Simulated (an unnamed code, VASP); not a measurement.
# TiTe2 in two plane-wave programs

Aim: how closely do two programs agree when they are given the same cell, functional and k mesh? The cell is taken from a series of runs on this material, whose earlier steps may have relaxed, scaled, displaced or heated it; both programs get it as it stands.

Program: the unnamed code. Level of theory: plane waves, with VASP 6.6.1 beside it; PBE. Results are calculated unless marked as measured.

### 1. The structure

The cell holds 3 atoms: 1 Ti and 2 Te. Cell: a = 3.748 Å, b = 3.861 Å, c = 31.000 Å, α = 90.0°, β = 90.0°, γ = 119.0°. Vacuum lies along c.

As a file:

```cif
data_structure
_symmetry_space_group_name_H-M 'P 1'
_symmetry_Int_Tables_number 1
_cell_length_a 3.7479
_cell_length_b 3.8609
_cell_length_c 31.0000
_cell_angle_alpha 90.000
_cell_angle_beta 90.000
_cell_angle_gamma 119.037
_cell_volume 392.19
loop_
_atom_site_label
_atom_site_type_symbol
_atom_site_fract_x
_atom_site_fract_y
_atom_site_fract_z
_atom_site_occupancy
Ti1 Ti 0.33551 0.67101 0.32258 1
Te2 Te 0.66558 0.33116 0.37953 1
Te3 Te 0.66558 0.33116 0.26563 1
```

### 2. VASP: zone-centre phonons, PBE, pair 1

Second derivatives magnify differences that forces hide, and they need a tight electronic threshold.

Lines of VASP's logs that name or quote its potential files are left out.

Input file INCAR:

```
SYSTEM = TiTe2
PREC = Accurate
ENCUT = 500
EDIFF = 1E-08
NELM = 120
ISMEAR = 0
SIGMA = 0.01
LREAL = .FALSE.
ALGO = Normal
GGA = PE
NBANDS = 18
LASPH = .TRUE.
LORBIT = 11
LWAVE = .FALSE.
LCHARG = .FALSE.
ISIF = 2
IBRION = 8
GGA_COMPAT = .FALSE.
EFERMI = MIDGAP
NELMDL = -8
KPAR = 2
```

Input file POSCAR:

```
TiTe2
1.0
    3.7478685862      0.0000000000      0.0000000000
   -1.8739342931      3.3755793820      0.0000000000
    0.0000000000      0.0000000000     31.0000000000
Ti Te
1 2
Direct
    0.3355071023      0.6710142046      0.3225806452
    0.6655797822      0.3311595643      0.3795337980
    0.6655797822      0.3311595643      0.2656274924
```

Input file KPOINTS:

```
Automatic mesh
0
Gamma
12 12 1
0 0 0
```

PAW data sets: Ti_sv and Te (PBE family, release 64).

Launch:

```bash
$ mpirun -np 2 vasp_std
```

Numbers of over 12 decimals in the logs are rounded to 6 here.

Log:

```text
[banner, memory and clock lines left out]
running    2 mpi-ranks, on    1 nodes
 distrk:  each k-point on    1 cores,    2 groups
 distr:  one band on    1 cores,    1 groups

 POSCAR found type information on POSCAR TiTe
 POSCAR found :  2 types and       3 ions
 LDA part: xc-table for (Slater+PW92), standard interpolation
 POSCAR, INCAR and KPOINTS ok, starting setup
 FFT: planning ... GRIDC
 FFT: planning ... GRID_SOFT
 FFT: planning ... GRID
 WAVECAR not read
 entering main loop
       N       E                     dE             d eps       ncg     rms          rms(c)
DAV:   1     0.145726348053E+03    0.14573E+03   -0.98173E+03  1900   0.930E+02
DAV:   2     0.139690301042E+01   -0.14433E+03   -0.14211E+03  2096   0.216E+02
DAV:   3    -0.172061480189E+02   -0.18603E+02   -0.18537E+02  2878   0.708E+01
DAV:   4    -0.182744200072E+02   -0.10683E+01   -0.10634E+01  2116   0.165E+01
DAV:   5    -0.183866095592E+02   -0.11219E+00   -0.11210E+00  2384   0.417E+00
DAV:   6    -0.183876101720E+02   -0.10006E-02   -0.10005E-02  2086   0.517E-01
DAV:   7    -0.183876461976E+02   -0.36026E-04   -0.36025E-04  2426   0.849E-02
DAV:   8    -0.183876464769E+02   -0.27928E-06   -0.27914E-06  2100   0.829E-03    0.117E+01
DAV:   9    -0.192796665763E+02   -0.89202E+00   -0.49236E+01  1862   0.405E+01    0.190E+01
DAV:  10    -0.165174770533E+02    0.27622E+01   -0.59681E+01  2086   0.415E+01    0.703E+00
DAV:  11    -0.160404036158E+02    0.47707E+00   -0.14649E+00  1706   0.791E+00    0.373E+00
DAV:  12    -0.158643212847E+02    0.17608E+00   -0.16551E+00  2194   0.838E+00    0.190E+00
DAV:  13    -0.158637740040E+02    0.54728E-03   -0.38372E-01  1656   0.496E+00    0.115E+00
DAV:  14    -0.158492856865E+02    0.14488E-01   -0.98781E-02  1662   0.238E+00    0.325E-01
[...]
DAV:  26    -0.158488813065E+02   -0.14691E-05   -0.31207E-08  1640   0.909E-04    0.272E-04
DAV:  27    -0.158488828897E+02   -0.15833E-05   -0.40219E-08  1524   0.614E-04    0.436E-04
DAV:  28    -0.158488831503E+02   -0.26053E-06   -0.64180E-10  1342   0.285E-04    0.305E-04
DAV:  29    -0.158488836924E+02   -0.54216E-06   -0.63654E-09  1256   0.298E-04    0.759E-05
DAV:  30    -0.158488837950E+02   -0.10260E-06    0.12764E-10  1244   0.144E-04    0.834E-05
DAV:  31    -0.158488838659E+02   -0.70830E-07    0.22225E-10  1150   0.165E-04    0.201E-05
DAV:  32    -0.158488838826E+02   -0.16792E-07    0.80120E-10   922   0.524E-05    0.174E-05
DAV:  33    -0.158488838894E+02   -0.67430E-08    0.87770E-10   886   0.314E-05
   1 F= -.15848884E+02 E0= -.15848884E+02  d E =-.455478E-43
 Linear response reoptimize wavefunctions to high precision
DAV:   1    -0.158488838912E+02   -0.18458E-08    0.90986E-10  1100   0.203E-05
DAV:   2    -0.158488838912E+02   -0.18190E-11    0.93194E-10   900   0.720E-06
 Linear response DOF=           6
 Linear response progress:
  Degree of freedom:   1/  6
       N       E                     dE             d eps       ncg     rms          rms(c)
RMM:   1    -0.735696272895E+00   -0.73570E+00    0.98365E+00  2699   0.132E+02
RMM:   2    -0.699385837044E+00    0.36310E-01   -0.35131E-01  4426   0.459E+00    0.208E-01
RMM:   3    -0.696879455201E+00    0.25064E-02   -0.21384E-02  4994   0.938E-01    0.111E-01
RMM:   4    -0.697296236665E+00   -0.41678E-03   -0.16639E-02  5628   0.470E-01    0.414E-02
RMM:   5    -0.698525561941E+00   -0.12293E-02   -0.92138E-04  5867   0.147E-01    0.231E-02
RMM:   6    -0.699392987306E+00   -0.86743E-03   -0.25511E-04  5412   0.728E-02    0.156E-02
RMM:   7    -0.699408915794E+00   -0.15928E-04   -0.42890E-05  5546   0.358E-02    0.356E-03
RMM:   8    -0.699306526952E+00    0.10239E-03   -0.13440E-05  6152   0.163E-02    0.134E-03
RMM:   9    -0.699336199415E+00   -0.29672E-04   -0.51773E-06  6327   0.703E-03    0.337E-04
RMM:  10    -0.699339199498E+00   -0.30001E-05   -0.27987E-06  6671   0.344E-03    0.257E-04
RMM:  11    -0.699351580163E+00   -0.12381E-04   -0.24375E-06  5908   0.204E-03    0.108E-04
[...]
RMM:  15    -0.705400567189E+00    0.10305E-06   -0.12157E-06  3696   0.470E-04    0.126E-05
RMM:  16    -0.705401519320E+00   -0.95213E-06   -0.10955E-06  3263   0.390E-04    0.137E-05
RMM:  17    -0.705400891495E+00    0.62782E-06   -0.10080E-06  3366   0.329E-04    0.675E-06
RMM:  18    -0.705400827689E+00    0.63806E-07   -0.93485E-07  3497   0.282E-04    0.907E-06
RMM:  19    -0.705400869961E+00   -0.42272E-07   -0.86009E-07  3506   0.248E-04    0.813E-06
RMM:  20    -0.705401066593E+00   -0.19663E-06   -0.80313E-07  3274   0.227E-04    0.305E-06
RMM:  21    -0.705401133663E+00   -0.67069E-07   -0.74511E-07  3407   0.206E-04    0.278E-06
RMM:  22    -0.705401158466E+00   -0.24804E-07   -0.69357E-07  2899   0.189E-04    0.559E-06
RMM:  23    -0.705401181987E+00   -0.23521E-07   -0.64247E-07  2696   0.177E-04    0.658E-06
RMM:  24    -0.705401199487E+00   -0.17500E-07   -0.59776E-07  2935   0.167E-04    0.684E-06
RMM:  25    -0.705401205547E+00   -0.60602E-08   -0.55463E-07  2204   0.157E-04    0.819E-06
RMM:  26    -0.705401213549E+00   -0.80019E-08   -0.51728E-07  1542   0.148E-04    0.980E-06
RMM:  27    -0.705401221103E+00   -0.75541E-08   -0.48091E-07  2168   0.141E-04    0.110E-05
RMM:  28    -0.705401227985E+00   -0.68813E-08   -0.44757E-07  1108   0.135E-04    0.127E-05
[...]
RMM:   8    -0.737300907763E+00   -0.23405E-04   -0.35482E-05  3582   0.144E-02    0.160E-03
RMM:   9    -0.737323975274E+00   -0.23068E-04   -0.22364E-05  3469   0.820E-03    0.943E-04
RMM:  10    -0.737342125671E+00   -0.18150E-04   -0.16761E-05  3422   0.580E-03    0.414E-04
RMM:  11    -0.737343025399E+00   -0.89973E-06   -0.12163E-05  3560   0.416E-03    0.185E-04
RMM:  12    -0.737344900182E+00   -0.18748E-05   -0.98069E-06  3459   0.325E-03    0.108E-04
RMM:  13    -0.737342390837E+00    0.25093E-05   -0.84425E-06  3490   0.269E-03    0.128E-04
RMM:  14    -0.737343227863E+00   -0.83703E-06   -0.67183E-06  3183   0.244E-03    0.556E-05
[...]
RMM:  20    -0.737344109740E+00    0.43740E-07   -0.17967E-06  3181   0.961E-04    0.299E-04
RMM:  21    -0.737344211797E+00   -0.10206E-06   -0.14862E-06  3002   0.840E-04    0.350E-04
RMM:  22    -0.737344178642E+00    0.33155E-07   -0.12718E-06  3076   0.747E-04    0.364E-04
RMM:  23    -0.737344161714E+00    0.16928E-07   -0.10607E-06  3178   0.672E-04    0.372E-04
RMM:  24    -0.737344264325E+00   -0.10261E-06   -0.99010E-07  3678   0.651E-04    0.449E-04
RMM:  25    -0.737344336588E+00   -0.72263E-07   -0.79175E-07  3687   0.570E-04    0.519E-04
RMM:  26    -0.737344394900E+00   -0.58312E-07   -0.79264E-07  3117   0.480E-04    0.555E-04
RMM:  27    -0.737344246646E+00    0.14825E-06   -0.71341E-07  3659   0.472E-04    0.492E-04
 first order change of Fermi-energy   0.14608E-03
 force on displaced ion       1 direction 3 :  -0.000  -0.015  -8.661
 Linear response progress:
  Degree of freedom:   4/  6
       N       E                     dE             d eps       ncg     rms          rms(c)
RMM:   1    -0.422976645527E-01   -0.42298E-01    0.17182E-02  6447   0.101E+00
RMM:   2    -0.414194786104E-01    0.87819E-03   -0.36041E-03  5490   0.317E-01    0.756E-02
RMM:   3    -0.416527555827E-01   -0.23328E-03   -0.72829E-04  6225   0.119E-01    0.427E-02
RMM:   4    -0.417465025467E-01   -0.93747E-04   -0.13534E-04  6651   0.484E-02    0.323E-02
RMM:   5    -0.419303629688E-01   -0.18386E-03   -0.44475E-05  5720   0.358E-02    0.424E-03
RMM:   6    -0.419287794950E-01    0.15835E-05   -0.12110E-05  6783   0.146E-02    0.371E-03
RMM:   7    -0.419259968822E-01    0.27826E-05   -0.39859E-06  6515   0.724E-03    0.235E-03
RMM:   8    -0.419243343070E-01    0.16626E-05   -0.99638E-07  6324   0.417E-03    0.460E-04
RMM:   9    -0.419253790389E-01   -0.10447E-05   -0.27912E-06  7105   0.199E-03    0.259E-04
RMM:  10    -0.419256123476E-01   -0.23331E-06    0.17009E-06  7163   0.934E-04    0.135E-04
RMM:  11    -0.419257755165E-01   -0.16317E-06   -0.66659E-07  7063   0.502E-04    0.434E-05
RMM:  12    -0.419257008625E-01    0.74654E-07    0.83050E-07  7212   0.278E-04    0.191E-05
RMM:  13    -0.419257274104E-01   -0.26548E-07   -0.28708E-07  7183   0.150E-04    0.109E-05
RMM:  14    -0.419257332598E-01   -0.58494E-08    0.23619E-07  7177   0.852E-05    0.385E-06
RMM:  15    -0.419257249785E-01    0.82812E-08   -0.92010E-08  7129   0.460E-05    0.243E-06
 first order change of Fermi-energy  -0.29702E-03
 force on displaced ion       2 direction 1 :  -1.804   0.022  -0.002
 Linear response progress:
  Degree of freedom:   5/  6
       N       E                     dE             d eps       ncg     rms          rms(c)
RMM:   1    -0.433287905706E-01   -0.43329E-01    0.19211E-02  3721   0.102E+00
RMM:   2    -0.423209669051E-01    0.10078E-02   -0.37922E-03  3203   0.320E-01    0.757E-02
RMM:   3    -0.425389264845E-01   -0.21796E-03   -0.73477E-04  3605   0.122E-01    0.431E-02
RMM:   4    -0.426270511507E-01   -0.88125E-04   -0.13811E-04  3822   0.514E-02    0.335E-02
RMM:   5    -0.427673134967E-01   -0.14026E-03   -0.45875E-05  3194   0.447E-02    0.250E-02
RMM:   6    -0.428045448377E-01   -0.37231E-04   -0.19122E-05  3179   0.351E-02    0.505E-03
RMM:   7    -0.428024570851E-01    0.20878E-05   -0.77731E-06  4054   0.132E-02    0.331E-03
RMM:   8    -0.427985245476E-01    0.39325E-05   -0.15767E-06  4086   0.505E-03    0.847E-04
RMM:   9    -0.427986941729E-01   -0.16963E-06   -0.21786E-06  4119   0.232E-03    0.290E-04
RMM:  10    -0.427988047043E-01   -0.11053E-06   -0.12352E-06  4160   0.113E-03    0.170E-04
RMM:  11    -0.427991877223E-01   -0.38302E-06    0.59305E-09  4182   0.602E-04    0.570E-05
RMM:  12    -0.427992955538E-01   -0.10783E-06    0.28591E-07  4187   0.330E-04    0.308E-05
RMM:  13    -0.427992870423E-01    0.85116E-08   -0.37524E-08  4202   0.186E-04    0.167E-05
 first order change of Fermi-energy  -0.34930E+00
 force on displaced ion       2 direction 2 :   0.000  -2.135   0.202
 Linear response progress:
  Degree of freedom:   6/  6
       N       E                     dE             d eps       ncg     rms          rms(c)
RMM:   1    -0.801601691305E-01   -0.80160E-01    0.36036E-02  3679   0.114E+00
RMM:   2    -0.790372754354E-01    0.11229E-02   -0.45073E-03  3376   0.321E-01    0.110E-01
RMM:   3    -0.792249485353E-01   -0.18767E-03   -0.98094E-04  2981   0.229E-01    0.131E-01
RMM:   4    -0.790048727528E-01    0.22008E-03   -0.40507E-04  2967   0.165E-01    0.465E-02
RMM:   5    -0.790236526799E-01   -0.18780E-04   -0.13579E-04  3771   0.604E-02    0.315E-02
RMM:   6    -0.790521342362E-01   -0.28482E-04   -0.36987E-05  3639   0.327E-02    0.139E-02
RMM:   7    -0.790552737812E-01   -0.31395E-05   -0.97882E-06  3827   0.157E-02    0.527E-03
RMM:   8    -0.790547745461E-01    0.49924E-06   -0.41304E-06  3713   0.821E-03    0.226E-03
RMM:   9    -0.790559044150E-01   -0.11299E-05   -0.10779E-06  3959   0.418E-03    0.587E-04
RMM:  10    -0.790569169703E-01   -0.10126E-05   -0.29964E-06  4013   0.187E-03    0.426E-04
RMM:  11    -0.790583827016E-01   -0.14657E-05    0.59400E-08  3803   0.112E-03    0.177E-04
RMM:  12    -0.790584549093E-01   -0.72208E-07   -0.32480E-07  3881   0.578E-04    0.780E-05
RMM:  13    -0.790593758212E-01   -0.92091E-06   -0.48795E-07  3562   0.466E-04    0.833E-05
RMM:  14    -0.790597054069E-01   -0.32959E-06   -0.67163E-07  3665   0.259E-04    0.470E-05
RMM:  15    -0.790598529381E-01   -0.14753E-06   -0.38414E-07  3789   0.149E-04    0.219E-05
RMM:  16    -0.790599007161E-01   -0.47778E-07   -0.12545E-07  3726   0.112E-04    0.138E-05
RMM:  17    -0.790599004317E-01    0.28444E-09   -0.42856E-08  3990   0.522E-05    0.101E-05
 first order change of Fermi-energy   0.68568E+00
 force on displaced ion       2 direction 3 :   0.000   0.237  -7.184
 Linear response finished
```

From OUTCAR (step 2):

```text
ion  position               nearest neighbor table
   1  0.336  0.671  0.323-   2 2.82   3 2.82   2 2.82   3 2.82   2 2.84   3 2.84
   2  0.666  0.331  0.380-   1 2.82   1 2.82   1 2.84   3 3.53
   3  0.666  0.331  0.266-   1 2.82   1 2.82   1 2.84   2 3.53

  LATTYP: Found a base centered orthorhombic cell.
 ALAT       =     3.7478685862
 B/A-ratio  =     1.8013328399
 C/A-ratio  =     8.2713679221

 Subroutine GETGRP returns: Found  4 space group operations
 (whereof  2 operations were pure point group operations)

The static configuration has the point symmetry C_1h.
 The point group associated with its full space group is C_2v.

 Found     43 irreducible k-points:

   k-points           NKPTS =     43   k-points in BZ     NKDIM =     43   number of bands    NBANDS=     18

   dimension x,y,z NGX =    28 NGY =   28 NGZ =  240
   dimension x,y,z NGXF=    56 NGYF=   56 NGZF=  480

   ENCUT  =  500.0 eV  36.75 Ry    6.06 a.u.   6.83  7.04 56.52*2*pi/ulx,y,z

   NELECT =      24.0000    total number of electrons

 k-points in reciprocal lattice and weights: Automatic mesh
   0.00000000  0.00000000  0.00000000       0.007
   0.08333333  0.00000000  0.00000000       0.028
   0.16666667  0.00000000  0.00000000       0.028
   0.25000000  0.00000000  0.00000000       0.028
   0.33333333  0.00000000  0.00000000       0.028
   0.41666667 -0.00000000  0.00000000       0.028
   0.50000000  0.00000000  0.00000000       0.014
   0.00000000  0.08333333  0.00000000       0.014
   0.08333333  0.08333333  0.00000000       0.028
[...]
0.16666667  0.41666667  0.00000000       0.014
   0.00000000  0.50000000  0.00000000       0.007

 average (electrostatic) potential at core
       1 -84.2521       2 -96.5608       3 -96.5608

  Total       -0.5058709     -1.6426669      0.0400622      0.0000000      0.0000000      0.0000000
  in kB       -2.0665977     -6.7106675      0.1636633      0.0000000      0.0000000      0.0000000
  external PRESSURE =      -2.8712006 kB  Pullay stress =       0.0000000 kB

  energy-cutoff  :      500.00
  volume of cell :      392.19
      direct lattice vectors                 reciprocal lattice vectors
     3.747868586  0.000000000  0.000000000     0.266818320  0.148122720  0.000000000
    -1.873934293  3.375579382  0.000000000     0.000000000  0.296245440  0.000000000
     0.000000000  0.000000000 31.000000000     0.000000000  0.000000000  0.032258065

 POSITION                                       TOTAL-FORCE (eV/Angst)
 -----------------------------------------------------------------------------------
      0.00000      2.26506     10.00000        -0.000000      0.001829      0.000000
      1.87393      1.11786     11.76555         0.000000     -0.000915      0.015227
      1.87393      1.11786      8.23445         0.000000     -0.000915     -0.015227
 -----------------------------------------------------------------------------------
    total drift:                                0.000000     -0.000134     -0.000050

 Eigenvectors and eigenvalues of the dynamical matrix
 ----------------------------------------------------

   1 f  =    7.249398 THz    45.549313 2PiTHz  241.813898 cm-1    29.981089 meV
             X         Y         Z           dx          dy          dz
      0.000000  2.265062 10.000000     0.000000    0.000000    0.917186
      1.873934  1.117855 11.765548     0.000000    0.015079   -0.281349
      1.873934  1.117855  8.234452     0.000000   -0.015079   -0.281349

   2 f  =    5.922265 THz    37.210691 2PiTHz  197.545512 cm-1    24.492511 meV
             X         Y         Z           dx          dy          dz
      0.000000  2.265062 10.000000    -0.000000   -0.915312    0.000000
      1.873934  1.117855 11.765548     0.000000    0.280915   -0.046786
      1.873934  1.117855  8.234452     0.000000    0.280915    0.046786

   3 f  =    5.529428 THz    34.742421 2PiTHz  184.441865 cm-1    22.867866 meV
             X         Y         Z           dx          dy          dz
      0.000000  2.265062 10.000000    -0.917581    0.000000   -0.000000
      1.873934  1.117855 11.765548     0.281109   -0.000000    0.000000
      1.873934  1.117855  8.234452     0.281109   -0.000000   -0.000000

   4 f  =    4.373798 THz    27.481386 2PiTHz  145.894214 cm-1    18.088569 meV
             X         Y         Z           dx          dy          dz
      0.000000  2.265062 10.000000     0.000000   -0.060591    0.000000
      1.873934  1.117855 11.765548    -0.000000    0.018798    0.705557
      1.873934  1.117855  8.234452     0.000000    0.018798   -0.705557

   5 f  =    1.615041 THz    10.147605 2PiTHz   53.871985 cm-1     6.679272 meV
             X         Y         Z           dx          dy          dz
      0.000000  2.265062 10.000000    -0.000000    0.000000    0.019700
      1.873934  1.117855 11.765548     0.000000   -0.706946   -0.005779
      1.873934  1.117855  8.234452    -0.000000    0.706946   -0.005779

   6 f  =    1.442037 THz     9.060586 2PiTHz   48.101179 cm-1     5.963783 meV
             X         Y         Z           dx          dy          dz
      0.000000  2.265062 10.000000     0.000000   -0.000000   -0.000000
      1.873934  1.117855 11.765548     0.707107    0.000000   -0.000000
      1.873934  1.117855  8.234452    -0.707107   -0.000000   -0.000000

   7 f/i=    0.000504 THz     0.003165 2PiTHz    0.016804 cm-1     0.002083 meV
             X         Y         Z           dx          dy          dz
      0.000000  2.265062 10.000000     0.397548    0.000000    0.000000
      1.873934  1.117855 11.765548     0.648828    0.000000    0.000000
      1.873934  1.117855  8.234452     0.648828    0.000000    0.000000

   8 f/i=    0.004094 THz     0.025720 2PiTHz    0.136546 cm-1     0.016930 meV
             X         Y         Z           dx          dy          dz
      0.000000  2.265062 10.000000    -0.000000   -0.000000    0.397972
      1.873934  1.117855 11.765548    -0.000000    0.000242    0.648698
      1.873934  1.117855  8.234452    -0.000000   -0.000242    0.648698

   9 f/i=    0.004601 THz     0.028909 2PiTHz    0.153472 cm-1     0.019028 meV
             X         Y         Z           dx          dy          dz
      0.000000  2.265062 10.000000    -0.000000    0.398163    0.000000
      1.873934  1.117855 11.765548    -0.000000    0.648639   -0.000185
      1.873934  1.117855  8.234452    -0.000000    0.648639    0.000185

 ELASTIC MODULI CONTR FROM IONIC RELAXATION (kBar)
 Direction    XX          YY          ZZ          XY          YZ          ZX
 --------------------------------------------------------------------------------
 XX         -32.0800    -15.5166    -76.3712     -0.0000     -0.0000     -0.0000
 YY         -15.5166    -25.6152    -73.2086      0.0000     -0.0000     -0.0000
 ZZ         -76.3712    -73.2086   -254.4489     -0.0000     -0.0000     -0.0000
 XY          -0.0000      0.0000     -0.0000    -12.5946     -0.0000     -0.0000
 YZ          -0.0000     -0.0000     -0.0000     -0.0000    -37.4774     -0.0000
 ZX          -0.0000     -0.0000     -0.0000     -0.0000     -0.0000    -18.2971
 --------------------------------------------------------------------------------
```

(Part 1 of 2 ends here.)

[Lines on the potential files, build, host, timing and source positions are cut from VASP's logs without a mark.]

[Logs are printed without paths, hosts, clocks, repeated set-up lines and the standing remarks that a program may print on its own settings, such as how far it seeks lower states.]

[Hosts, paths, dates, database ids (printed as entryN), source tags and the programs' standing remarks are cut or masked in the printed files.]

[VASP runs that did not converge can be left out without a line of their own.]
